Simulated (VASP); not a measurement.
Level of theory: RPBE GGA, VASP's PBE PAW potentials (set 64) (plane waves; VASP).

The input files of a VASP run:

File KPOINTS:
```
k-points along high-symmetry lines
10
Line-mode
Reciprocal
  0.000000   0.000000   0.000000 ! GAMMA
 -0.000000   0.500000   0.000000 ! M

 -0.000000   0.500000   0.000000 ! M
 -0.333333   0.666667   0.000000 ! K

 -0.333333   0.666667   0.000000 ! K
  0.000000   0.000000   0.000000 ! GAMMA

  0.000000   0.000000   0.000000 ! GAMMA
  0.000000   0.000000   0.500000 ! A

  0.000000   0.000000   0.500000 ! A
 -0.000000   0.500000   0.500000 ! L

 -0.000000   0.500000   0.500000 ! L
 -0.333333   0.666667   0.500000 ! H

 -0.333333   0.666667   0.500000 ! H
  0.000000   0.000000   0.500000 ! A

 -0.000000   0.500000   0.500000 ! L
 -0.000000   0.500000   0.000000 ! M

 -0.333333   0.666667   0.500000 ! H
 -0.333333   0.666667   0.000000 ! K
```

### POSCAR
```
Tm
1
    1.8019943604    -3.1211458616     0.0000000000
    1.8019943604     3.1211458616     0.0000000000
    0.0000000000     0.0000000000     5.6183999845
Tm
2
Direct
  0.3333330000   0.6666670000   0.2500000000
  0.6666670000   0.3333330000   0.7500000000
```

### INCAR
```
# general
SYSTEM  = Tm
PREC    = Accurate
ENCUT   = 520
LREAL   = F
LASPH   = T
ICHARG  = 11

# electronic loop
EDIFF   = 1E-7
NELM    = 100
ALGO    = Normal
LMAXMIX = 6

# smearing
ISMEAR  = 0
SIGMA   = 0.05

# functional
GGA     = RP

# output
LWAVE   = F
LCHARG  = F
LORBIT  = 11
```

POTCAR, in this order: Tm_3 (PBE.64 set). Program: vasp_std. Read from the step before: CHGCAR.

The resulting files:

### OSZICAR
```
       N       E                     dE             d eps       ncg     rms          rms(c)
DAV:   1     0.649677472862E+02    0.64968E+02   -0.85077E+03  2356   0.130E+03
DAV:   2    -0.381151519279E+01   -0.68779E+02   -0.67623E+02  2420   0.394E+02
DAV:   3    -0.841722705753E+01   -0.46057E+01   -0.41438E+01  3784   0.603E+01
DAV:   4    -0.854637666842E+01   -0.12915E+00   -0.12610E+00  3651   0.915E+00
DAV:   5    -0.854845787761E+01   -0.20812E-02   -0.20694E-02  3382   0.103E+00
DAV:   6    -0.854851203857E+01   -0.54161E-04   -0.54145E-04  3554   0.149E-01
DAV:   7    -0.854851321522E+01   -0.11767E-05   -0.11766E-05  3534   0.192E-02
DAV:   8    -0.854851322910E+01   -0.13876E-07   -0.13852E-07  2905   0.219E-03
   1 F= -.85485132E+01 E0= -.85464566E+01  d E =-.411319E-02
```

File OUTCAR:
```
 val. band max:        2.8411935215   @ k =   0.0000   0.5000   0.4444

 cond. band min:       2.8692360197   @ k =   0.0000   0.3333   0.0000



 k-point     1 :       0.0000    0.0000    0.0000
  band No.  band energies     occupation
      1     -22.9843      2.00000
      2     -22.5846      2.00000
      3     -22.5846      2.00000
      4     -22.5037      2.00000
      5     -22.5037      2.00000
      6     -22.4671      2.00000
      7      -2.7697      2.00000
      8       0.5936      2.00000
      9       3.5382      0.00000
     10       4.8127      0.00000
     11       4.8128      0.00000
     12       5.2284      0.00000
     13       5.5049      0.00000

 k-point     2 :       0.0000    0.0556    0.0000
  band No.  band energies     occupation
      1     -22.9797      2.00000
      2     -22.5938      2.00000
      3     -22.5879      2.00000
      4     -22.5135      2.00000
      5     -22.5049      2.00000
      6     -22.4694      2.00000
      7      -2.7001      2.00000
      8       0.6634      2.00000
      9       3.4798      0.00000
     10       4.6014      0.00000
     11       4.8783      0.00000
     12       5.3828      0.00000
     13       5.4297      0.00000

 k-point     3 :       0.0000    0.1111    0.0000
  band No.  band energies     occupation
      1     -22.9659      2.00000
      2     -22.6203      2.00000
      3     -22.5970      2.00000
      4     -22.5415      2.00000
      5     -22.5084      2.00000
      6     -22.4764      2.00000
      7      -2.4945      2.00000
      8       0.8655      2.00000
      9       3.3174      0.00000
     10       4.2195      0.00000
     11       5.0740      0.00000
     12       5.1582      0.00000
     13       5.6179      0.00000

 k-point     4 :       0.0000    0.1667    0.0000
  band No.  band energies     occupation
      1     -22.9438      2.00000
      2     -22.6611      2.00000
      3     -22.6107      2.00000
      4     -22.5836      2.00000
...
```

The 4f electrons are frozen in the core of the lanthanide potential, so 4f levels and their magnetism are missing. Tm is a metal: bands cross the Fermi level, and the "val. band max" and "cond. band min" in OUTCAR don't mark a gap. They bracket only the level found by filling the k-points of this path, which can differ from the true Fermi level of a uniform mesh, and so can the occupations. The density is held fixed in this step, so its total energy and stress have no physical meaning.

The compound is Tm in the hcp structure. It was relaxed first.
